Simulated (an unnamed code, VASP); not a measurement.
## Cross-check of Ta2O5 between VASP and the unnamed code

Aim: how closely do two programs agree when they are given the same cell, functional and k mesh? Of the first pair: The structure shown is frame 282 of the unnamed code's trajectory.

Calculated with the unnamed code; plane waves, with VASP 6.6.1 beside it; PBE.

### Step 1. Starting point

The cell holds 98 atoms: 70 O and 28 Ta. Its edges and angles: a = 11.112 Å, b = 11.112 Å, c = 11.112 Å, α = 90.0°, β = 90.0°, γ = 90.0°. As first built, before any earlier steps moved the atoms or strained the cell (in the runner's words): 98 atoms (70 O, 28 Ta) packed at random in a cube at 7.49 g/cm^3 and pushed apart as soft spheres, cations and anions kept from their own kind; a start for melting by ab initio MD, not an equilibrated structure.

### Step 2. The unnamed code: dynamics, PBE

The unnamed code runs on its default PAW (the set named soft_2) files.

One frame of this run of dynamics is then solved in both programs, so the motion causes no difference.

input.yaml reads:

```yaml
crystal:
  lattice:
    - [11.1116, 0.0, 0.0]
    - [0.0, 11.1116, 0.0]
    - [0.0, 0.0, 11.1116]
  atoms:
    - { symbol: O, position: [0.20536, 0.07074, 0.62485] }
    - { symbol: O, position: [0.33089, 0.96343, 0.33495] }
    - { symbol: O, position: [0.1067, 0.46484, 0.37024] }
    - { symbol: O, position: [0.33079, 0.74252, 0.4594] }
    - { symbol: O, position: [0.98828, 0.72323, 0.46921] }
    - { symbol: O, position: [0.08876, 0.73019, 0.02421] }
    - { symbol: O, position: [0.2724, 0.5188, 0.46934] }
    - { symbol: O, position: [0.19993, 0.18189, 0.15538] }
    - { symbol: O, position: [0.45597, 0.58806, 0.42824] }
    - { symbol: O, position: [0.58708, 0.04646, 0.23398] }
    - { symbol: O, position: [0.64517, 0.94309, 0.6518] }
    - { symbol: O, position: [0.08834, 0.91377, 0.55781] }
    - { symbol: O, position: [0.14607, 0.69283, 0.6782] }
    - { symbol: O, position: [0.41162, 0.33503, 0.45609] }
    - { symbol: O, position: [0.61429, 0.87757, 0.83872] }
    - { symbol: O, position: [0.66547, 0.28448, 0.9118] }
    - { symbol: O, position: [0.87915, 0.55957, 0.5803] }
    - { symbol: O, position: [0.60523, 0.35023, 0.73226] }
    - { symbol: O, position: [0.35069, 0.57678, 0.64454] }
    - { symbol: O, position: [0.4191, 0.31033, 0.65489] }
    - { symbol: O, position: [0.16901, 0.56387, 0.20025] }
    - { symbol: O, position: [0.38243, 0.23899, 0.85385] }
    - { symbol: O, position: [0.37328, 0.61684, 0.24772] }
    - { symbol: O, position: [0.88819, 0.33699, 0.94041] }
    - { symbol: O, position: [0.35176, 0.48313, 0.06067] }
    - { symbol: O, position: [0.07655, 0.10757, 0.43645] }
    - { symbol: O, position: [0.50621, 0.34563, 0.20392] }
    - { symbol: O, position: [0.23796, 0.6054, 0.88089] }
    - { symbol: O, position: [0.46743, 0.42514, 0.88887] }
    - { symbol: O, position: [0.62125, 0.37725, 0.50384] }
[... 62 atom lines left out ...]
    - { symbol: Ta, position: [0.01609, 0.70886, 0.21808] }
    - { symbol: Ta, position: [0.77755, 0.4339, 0.3786] }
    - { symbol: Ta, position: [0.68601, 0.53131, 0.09942] }
    - { symbol: Ta, position: [0.28558, 0.68026, 0.06992] }
    - { symbol: Ta, position: [0.97003, 0.05595, 0.91715] }
    - { symbol: Ta, position: [0.43771, 0.97362, 0.89272] }
kpoints:
  mp_grid: { grid: [1, 1, 1] }
hamiltonian:
  xc: pbe
scf:
  occupations: { method: fermi_dirac, width: 0.293 }
output:
  forces: true
md:
  timestep: 1.5
  n_steps: 660
  ensemble: nvt_langevin
  temperature: 3400
  initial_velocities: maxwell_boltzmann
  seed: 4764
```

On the command line:

```sh
$ dft run input.yaml --threads 32 --pin off --max-ram 143360MiB --backend cuda --events-out ev --progress --plain --runs-dir out
```

Numbers of over 12 decimals in the logs are rounded to 6 here.

The program printed:

```text
Warning: md: disabling space-group detection — thermal motion breaks the input geometry's symmetry, so no spatial operation reduces the k-mesh or symmetrises the density; time reversal is kept, so that k and −k are solved as one point where they differ and the mesh holds both, and exact exchange and, on two spinor components, a DFT+U term hold to it where the run has them: on two components no moment then forms, and  [...]
band count auto-derived: 524 (N_el = 784.0; filled up to band 392; 490 by the electrons, moments and atoms)
Engine: dft, aarch64-unknown-linux-gnu
Pseudopotentials: kind: paw
Pseudopotential: O, paw, valence charge 6, recommended cutoff 420 eV (normal), O.paw
Pseudopotential: Ta, paw, valence charge 13, recommended cutoff 420 eV (normal), Ta.paw
Functional definition: PBE
  parameter kappa = 0.804
  parameter beta = 0.066725
  exchange = pbe_x(kappa = kappa, mu = beta*pi^2/3)
  correlation = pbe_c(beta = beta)
[...]
Crystal: 98 atoms, lattice volume = 1371.923 Å³
Basis set: ecut = 420 eV, 26865 PW (Γ), exchange–correlation on 150×150×150 points (8 copies of the dense FFT grid, shifted against one another)
Bands: 524, of which v1, the nominal top of the filled ones, is band 392 counted from 1 (391 counted from 0)
Symmetry: 1 space group operations
k-points: 1
Non-local potential: O, projectors of the file, l = 0: 2, l = 1: 2, l = 2: 1
Non-local potential: Ta, projectors of the file, l = 0: 3, l = 1: 2, l = 2: 2, l = 3: 1
PAW form: soft (Blöchl's): semilocal exchange-correlation on the pseudo side does not see the compensation charge
PAW one-centre angular grid: O, 110 points (default); XC on 64 Gauss nodes
PAW one-centre angular grid: Ta, 590 points (default); XC on 64 Gauss nodes
Initial density: superposition of atomic densities (neutral atoms: chi_scale 0, normalization atom), corrected by the library's trained network
Initial wavefunctions: pseudopotential atomic-orbital guess
[...]
Functional: x = pbe(κ = 0.804, μ = 0.219515), c = pbe(β = 0.066725)
SCF iter   1: F=—  HF=-317668.323286 eV  |F-HF|=—  |Δ(HF+E_count)|=         —  Δρ=1.70e-2  dr2=9.27e0  ethr=1.77e-3  ⟨swp⟩=5.0  Hψ=1875  notcnv=0
preconditioner: auto → LDOS  [metal: Δε(μ)=0.024 eV  Ē_g=8.371 eV  σ=0.293 eV  W_gap=0.02  n_scr=364 (ndim 8)  ℏωp=23.7 eV  f_vac=0.027  D(μ)=78.98/eV (n_scr^D=750)  β→1.0]
SCF iter   2: F=—  HF=-317667.926372 eV  |F-HF|=—  |Δ(HF+E_count)|=   3.97e-1  Δρ=5.91e-3  dr2=3.85e-1  ethr=1.18e-3  ⟨swp⟩=1.0  Hψ=603  notcnv=0
[...]
SCF iter   9: F=-317667.894847 eV  HF=-317667.894847 eV  |F-HF|=1.46e-8  |Δ(HF+E_count)|=   4.02e-8  Δρ=1.25e-6  dr2=2.58e-8  ethr=1.25e-11  ⟨swp⟩=4.0  Hψ=1558  notcnv=0
SCF 1 converged in 9 iterations: F = -317667.894847 eV  dr2 = 2.58e-8
  greatest PAW one-centre occupation: 0.999 electrons in one spin orbital (limit 2), on the Ta atom at site 77 (counted from 0), in its partial waves of l = 0
md step     0: t =     0.00 fs  T =  3365.3 K  F+E_penalty+E_count = -317667.89484705 eV  E_kin = 42.629948 eV  (9 SCF iters)
[... from here on, the SCF cycles and remarks between the steps are left out ...]
md step     1: t =     1.50 fs  T =  3408.9 K  F+E_penalty+E_count = -317668.37364610 eV  E_kin = 43.181582 eV  (8 SCF iters)
md step    42: t =    63.00 fs  T =  6626.1 K  F+E_penalty+E_count = -317762.56128609 eV  E_kin = 83.935803 eV  (8 SCF iters)
md step    84: t =   126.00 fs  T =  5043.9 K  F+E_penalty+E_count = -317796.97878228 eV  E_kin = 63.893521 eV  (9 SCF iters)
md step   126: t =   189.00 fs  T =  4741.1 K  F+E_penalty+E_count = -317821.80971338 eV  E_kin = 60.057465 eV  (9 SCF iters)
md step   168: t =   252.00 fs  T =  4042.0 K  F+E_penalty+E_count = -317832.68707737 eV  E_kin = 51.201738 eV  (10 SCF iters)
md step   210: t =   315.00 fs  T =  3744.9 K  F+E_penalty+E_count = -317842.57655750 eV  E_kin = 47.437985 eV  (13 SCF iters)
md step   252: t =   378.00 fs  T =  3855.7 K  F+E_penalty+E_count = -317856.72707042 eV  E_kin = 48.842246 eV  (8 SCF iters)
md step   294: t =   441.00 fs  T =  3599.7 K  F+E_penalty+E_count = -317856.77448920 eV  E_kin = 45.598856 eV  (11 SCF iters)
md step   336: t =   504.00 fs  T =  3129.5 K  F+E_penalty+E_count = -317862.13551403 eV  E_kin = 39.643345 eV  (10 SCF iters)
md step   378: t =   567.00 fs  T =  3182.6 K  F+E_penalty+E_count = -317859.88037086 eV  E_kin = 40.315384 eV  (8 SCF iters)
md step   420: t =   630.00 fs  T =  3442.0 K  F+E_penalty+E_count = -317861.31263520 eV  E_kin = 43.600936 eV  (12 SCF iters)
md step   462: t =   693.00 fs  T =  3304.8 K  F+E_penalty+E_count = -317856.76527677 eV  E_kin = 41.863591 eV  (8 SCF iters)
md step   504: t =   756.00 fs  T =  3463.7 K  F+E_penalty+E_count = -317861.73233335 eV  E_kin = 43.876114 eV  (8 SCF iters)
md step   518: t =   777.00 fs  T =  3258.1 K  F+E_penalty+E_count = -317858.36697901 eV  E_kin = 41.272443 eV  (9 SCF iters)
md step   525: t =   787.50 fs  T =  3393.4 K  F+E_penalty+E_count = -317859.34312208 eV  E_kin = 42.986275 eV  (9 SCF iters)
md step   532: t =   798.00 fs  T =  3393.7 K  F+E_penalty+E_count = -317858.23231186 eV  E_kin = 42.989360 eV  (9 SCF iters)
md step   539: t =   808.50 fs  T =  3119.8 K  F+E_penalty+E_count = -317856.81877291 eV  E_kin = 39.520412 eV  (8 SCF iters)
md step   546: t =   819.00 fs  T =  3090.6 K  F+E_penalty+E_count = -317856.34837399 eV  E_kin = 39.150302 eV  (8 SCF iters)
md step   553: t =   829.50 fs  T =  3420.3 K  F+E_penalty+E_count = -317857.24993258 eV  E_kin = 43.326744 eV  (9 SCF iters)
md step   560: t =   840.00 fs  T =  3472.3 K  F+E_penalty+E_count = -317860.40820298 eV  E_kin = 43.985708 eV  (13 SCF iters)
md step   567: t =   850.50 fs  T =  3834.2 K  F+E_penalty+E_count = -317864.67664053 eV  E_kin = 48.569975 eV  (10 SCF iters)
md step   574: t =   861.00 fs  T =  3570.6 K  F+E_penalty+E_count = -317862.94311251 eV  E_kin = 45.230679 eV  (9 SCF iters)
md step   581: t =   871.50 fs  T =  3312.7 K  F+E_penalty+E_count = -317862.00143388 eV  E_kin = 41.963584 eV  (9 SCF iters)
[...]
md step   623: t =   934.50 fs  T =  3367.1 K  F+E_penalty+E_count = -317860.89653656 eV  E_kin = 42.652038 eV  (8 SCF iters)
md step   630: t =   945.00 fs  T =  3550.0 K  F+E_penalty+E_count = -317860.48268642 eV  E_kin = 44.969610 eV  (11 SCF iters)
md step   637: t =   955.50 fs  T =  3483.6 K  F+E_penalty+E_count = -317859.89725201 eV  E_kin = 44.128025 eV  (8 SCF iters)
md step   644: t =   966.00 fs  T =  3240.2 K  F+E_penalty+E_count = -317856.52018969 eV  E_kin = 41.044870 eV  (10 SCF iters)
md step   651: t =   976.50 fs  T =  3441.4 K  F+E_penalty+E_count = -317858.08544780 eV  E_kin = 43.594448 eV  (9 SCF iters)
md step   658: t =   987.00 fs  T =  3398.8 K  F+E_penalty+E_count = -317856.79940379 eV  E_kin = 43.054011 eV  (8 SCF iters)
md step   659: t =   988.50 fs  T =  3364.5 K  F+E_penalty+E_count = -317857.24682702 eV  E_kin = 42.619263 eV  (8 SCF iters)
md step   660: t =   990.00 fs  T =  3456.0 K  F+E_penalty+E_count = -317857.86805338 eV  E_kin = 43.778804 eV  (11 SCF iters)
SCF converged after 11 iterations
Free energy (F): -317857.868053 eV
Harris-Foulkes:  -317857.868053 eV  (|F-HF|=3.61e-9)
Internal energy: -317854.777750 eV  (E = F + TS)
E sigma→0 (E₀):  -317856.322902 eV
Entropy (-TS):   -3.090303 eV (-31.534 meV/atom)
Fermi energy:    8.424131 eV
--- Per-component energies (eV) ---
  E_band       = -7606.160765
  E_kinetic    = 22347.680239
  E_local      = -65127.831233  (includes V_loc(G=0)·N_el)
  E_nonlocal   = 3772.828305
  E_hartree    = 24632.768345
  E_xc         = -11216.323224
  E_vxc        = -12213.235589  (∫ρ·V_xc dr)
  E_paw        = -246160.996725  (= ΣΔE_a)
  E_vpaw       = -5651.312300  (= ΣTr[D̂ρ^β])
  E_aug_tail   = 0.173773  (compensation charges beyond the density's cutoff)
  E_ewald      = -46103.077231
  E_smearing   = -3.090303  (= −TS)
  E_closure    = 0.000000  (closes the sum)
  Σ components = -317857.868053   (vs F -317857.868053, Δ=0.00e0)
--- Forces (eV/Å), atoms counted from 1 ---
[... 98 lines of forces left out ...]
  max |Σ_I F_I| component: 8.49e-5 eV/Å
--- MD trajectory: 660 steps, t = 0.0 → 990.0 fs ---
  final state: T = 3456.0 K   F+E_penalty+E_count = -317857.86805338 eV   E_kin = 43.778804 eV
```

It took 4.6 min on 1 × NVIDIA GB200 with 32 threads of Arm Neoverse V2, shared host; peak memory 1.4 GiB.

### Step 3. VASP: single point, PBE, pair 1

The same cell, functional, mesh and smearing now go to VASP, with its own data sets.

Lines of VASP's logs that name or quote its potential files are left out.

INCAR reads:

```
SYSTEM = Ta2O5
PREC = Accurate
ENCUT = 520
EDIFF = 1E-06
NELM = 120
ISMEAR = -1
SIGMA = 0.293
LREAL = Auto
ALGO = Normal
GGA = PE
NBANDS = 432
LASPH = .TRUE.
LORBIT = 11
LWAVE = .FALSE.
LCHARG = .FALSE.
ISIF = 2
GGA_COMPAT = .FALSE.
EFERMI = MIDGAP
NCORE = 2
```

POSCAR reads:

```
Ta2O5
1.0
   11.1116000000      0.0000000000      0.0000000000
    0.0000000000     11.1116000000      0.0000000000
    0.0000000000      0.0000000000     11.1116000000
O Ta
70 28
Direct
    0.1858418230      0.1197847295      0.0941718564
    0.2973469167      0.9904064221      0.2832175384
    0.2902372296      0.5456459916      0.3545843983
    0.3632240181      0.8681018035      0.5207170884
    0.8200439181      0.6442816516      0.3186759783
    0.1007055690      0.8122142626      0.1024154937
    0.2462291659      0.5013679398      0.5345764786
    0.9830807444      0.0619172756      0.1643327694
    0.4705892941      0.5796644948      0.4456603909
    0.5680550056      0.1475935059      0.3527844775
    0.6153929227      0.9752870874      0.5901040354
    0.1704525001      0.9099499622      0.4911983873
    0.1883617121      0.7083588322      0.6423917348
    0.6221426257      0.2770078117      0.1035854422
    0.5371863638      0.7647863494      0.7334677274
    0.6540012239      0.1906116131      0.8443428489
    0.8944706433      0.3737535548      0.5103675438
    0.7630764246      0.3006767702      0.7180784046
    0.4817488031      0.4671694445      0.6921595450
    0.1912415854      0.3035566435      0.8383131142
    0.1785521437      0.5786745383      0.1513733396
    0.1799920803      0.0746967133      0.6678606141
    0.5239569459      0.9072500810      0.3825731668
    0.0063357212      0.1248245077      0.9177796177
    0.3445048418      0.3040066237      0.0989056482
    0.0795564995      0.1499334029      0.3577342597
    0.4986680586      0.0714568559      0.1181648007
    0.1451636128      0.6473415170      0.8511825480
    0.4373807552      0.2865473919      0.8863709997
    0.7401274344      0.4033622521      0.2789877245
[... 62 atom lines left out ...]
    0.0330285467      0.6862198063      0.1769322150
    0.8871809640      0.5004679794      0.3969725332
    0.5541056194      0.5747147126      0.1035854422
    0.2673782354      0.6769502142      0.9649915404
    0.8447928291      0.1370639692      0.9101299543
    0.4357608265      0.8907808056      0.8492026351
```

KPOINTS reads:

```
Automatic mesh
0
Gamma
1 1 1
0 0 0
```

The projector-augmented-wave data sets are O and Ta_pv (PBE family, release 64).

On the command line:

```sh
$ mpirun -np 8 vasp_gam
```

The program printed:

```text
[banner, memory and clock lines left out]
running    8 mpi-ranks, on    1 nodes
[...]
LDA part: xc-table for (Slater+PW92), standard interpolation
 POSCAR, INCAR and KPOINTS ok, starting setup
[...]
entering main loop
       N       E                     dE             d eps       ncg     rms          rms(c)
DAV:   1     0.917807946530E+04    0.91781E+04   -0.46004E+05   872   0.180E+03
DAV:   2    -0.587602303777E+02   -0.92368E+04   -0.88524E+04  1000   0.524E+02
DAV:   3    -0.107897009448E+04   -0.10202E+04   -0.10110E+04   960   0.169E+02
DAV:   4    -0.111059476036E+04   -0.31625E+02   -0.31415E+02  1008   0.309E+01
[...]
DAV:  22    -0.883146038466E+03   -0.28486E-05   -0.87724E-06   880   0.546E-03    0.464E-03
DAV:  23    -0.883146039670E+03   -0.12042E-05   -0.34965E-06   592   0.318E-03    0.276E-03
DAV:  24    -0.883146040215E+03   -0.54474E-06   -0.19269E-06   544   0.198E-03
   1 F= -.88314604E+03 E0= -.88137686E+03  d E =-.353835E+01
```

Hardware: 8 MPI ranks of AMD EPYC 9R45 (Zen 5), shared host.

OUTCAR, selected parts (step 3):

```text
  FREE ENERGIE OF THE ION-ELECTRON SYSTEM (eV)
  ---------------------------------------------------
  free  energy   TOTEN  =      -883.1460402150 eV

  energy  without entropy=     -879.6076872910  energy(sigma->0) =     -881.37686375

[... 1 further part left out ...]
```

The run ends at a pressure of 0.96 GPa, with forces up to 7.4 eV/Å.

### Step 4. Side by side

Known differences besides the potentials themselves: the data sets hold 784 valence electrons in the unnamed code (on its default PAW (the set named soft_2) files) and 728 in VASP; the cutoff is 420 eV in the unnamed code and 520 eV in VASP (PREC = Accurate, projectors in real space). Total energies have different zeros and are not compared.

Forces on 10 of the 98 atoms, those with the largest forces and the largest differences (eV/Å; atoms numbered as in POSCAR):

```tsv
atom	unnamed code x, y, z	VASP x, y, z
O9	-0.892, -1.252, 2.231	-1.112, -1.680, 2.494
O11	4.078, 4.458, 2.475	4.322, 4.753, 2.545
O13	0.950, 6.223, 0.345	1.026, 6.428, 0.333
O57	-4.091, 1.548, 4.564	-4.202, 1.591, 4.716
Ta72	1.860, 5.377, -2.892	2.033, 5.429, -2.974
Ta80	3.848, 1.026, -3.095	4.028, 1.458, -3.301
Ta82	3.200, 3.303, 0.587	3.218, 2.881, 0.367
Ta91	-4.497, 2.920, -3.924	-4.665, 2.979, -4.047
Ta94	-0.916, 3.189, -6.043	-0.985, 3.182, -6.004
Ta98	6.757, 1.689, 1.111	7.021, 1.786, 1.353
```

The forces differ by 128 meV/Å r.m.s., which is 6.3 % of the r.m.s. force of 2.027 eV/Å (both taken over all components).

### Step 5. The unnamed code: dynamics, PBE

One frame of this run of dynamics is then solved in both programs, so the motion causes no difference.

The structure compared here is frame 471 of the unnamed code's trajectory.

This is the run of step 2 again, met here at its other cell.

### Step 6. VASP: single point, PBE, pair 2

The same cell, functional, mesh and smearing now go to VASP, with its own data sets.

INCAR is that of step 3.

POSCAR reads:

```
Ta2O5
1.0
   11.1116000000      0.0000000000      0.0000000000
    0.0000000000     11.1116000000      0.0000000000
    0.0000000000      0.0000000000     11.1116000000
O Ta
70 28
Direct
    0.1434536880      0.1925915260      0.0345044818
    0.3835631232      0.1209006804      0.3229957882
    0.1392238741      0.5231469815      0.3475647072
    0.3455847943      0.8310234350      0.7261780482
    0.8903308254      0.6968393391      0.4864285971
    0.1238345513      0.7081788401      0.0557975449
    0.1817920012      0.4887684942      0.6028834731
    0.9816408078      0.0041398178      0.1469635336
    0.4370207711      0.5946938335      0.5211670686
    0.5806544512      0.2154505202      0.2848374672
    0.6680406062      0.9704273012      0.6623708557
    0.1409337989      0.8179740091      0.4737391555
    0.1840419022      0.6621008676      0.7138485907
    0.6039634256      0.2567587026      0.0888260917
    0.5771446056      0.7254580798      0.7081788401
    0.7198783254      0.2378595342      0.8853810432
    0.9788869290      0.4049821808      0.4090320026
    0.8392130746      0.2953670039      0.6151229346
    0.4438604701      0.4716692466      0.6969293351
    0.1916915656      0.2738579503      0.7698261277
    0.2631484215      0.5875841463      0.1409337989
    0.2816876057      0.9951402138      0.6038734296
    0.4201915116      0.8647719500      0.4707692862
    0.9731271824      0.2373195579      0.8699017243
    0.2889772850      0.3825731668      0.0361784082
    0.0796464956      0.1163648799      0.3674538320
    0.4502501890      0.0016199287      0.1134850067
    0.1521833039      0.5004679794      0.9035602433
    0.4416105691      0.2983368732      0.8718816372
    0.7530868642      0.4310810324      0.2939270672
[... 62 atom lines left out ...]
    0.9373627560      0.7212282660      0.1418337593
    0.8892508730      0.5350264588      0.3958925807
    0.5026278844      0.6282623565      0.1264444364
    0.2330897441      0.6499514021      0.9577018611
    0.8772813996      0.1368839771      0.9177796177
    0.3860830123      0.9211094712      0.8960005760
```

KPOINTS is that of step 3.

On the command line:

```sh
$ mpirun -np 8 vasp_gam
```

The program printed:

```text
[... set-up lines as in an earlier step ...]
 entering main loop
       N       E                     dE             d eps       ncg     rms          rms(c)
DAV:   1     0.923737392775E+04    0.92374E+04   -0.46018E+05   872   0.180E+03
DAV:   2    -0.657931961753E+02   -0.93032E+04   -0.89226E+04  1008   0.526E+02
DAV:   3    -0.107920045249E+04   -0.10134E+04   -0.10043E+04   952   0.169E+02
DAV:   4    -0.111029638528E+04   -0.31096E+02   -0.30884E+02  1008   0.305E+01
[...]
DAV:  19    -0.885746506191E+03   -0.41004E-05   -0.23553E-05  1016   0.838E-03    0.870E-03
DAV:  20    -0.885746507689E+03   -0.14979E-05   -0.67446E-06   880   0.437E-03    0.487E-03
DAV:  21    -0.885746508528E+03   -0.83858E-06   -0.26856E-06   640   0.259E-03
   1 F= -.88574651E+03 E0= -.88435047E+03  d E =-.279207E+01
```

Hardware: 8 MPI ranks of AMD EPYC 9R45 (Zen 5), shared host.

OUTCAR, selected parts (step 6):

```text
  FREE ENERGIE OF THE ION-ELECTRON SYSTEM (eV)
  ---------------------------------------------------
  free  energy   TOTEN  =      -885.7465085277 eV

  energy  without entropy=     -882.9544396065  energy(sigma->0) =     -884.35047407

[... 1 part as in an earlier step ...]
```

The run ends at a pressure of 3.53 GPa, with forces up to 8.8 eV/Å.

(Part 1 of 2 ends here.)

[Lines on the potential files, build, host, timing and source positions are cut from VASP's logs without a mark.]

[Logs are printed without paths, hosts, clocks, repeated set-up lines and the standing remarks that a program may print on its own settings, such as how far it seeks lower states.]

[Hosts, paths, dates, database ids (printed as entryN), source tags and the programs' standing remarks are cut or masked in the printed files.]

[VASP runs that did not converge can be left out without a line of their own.]
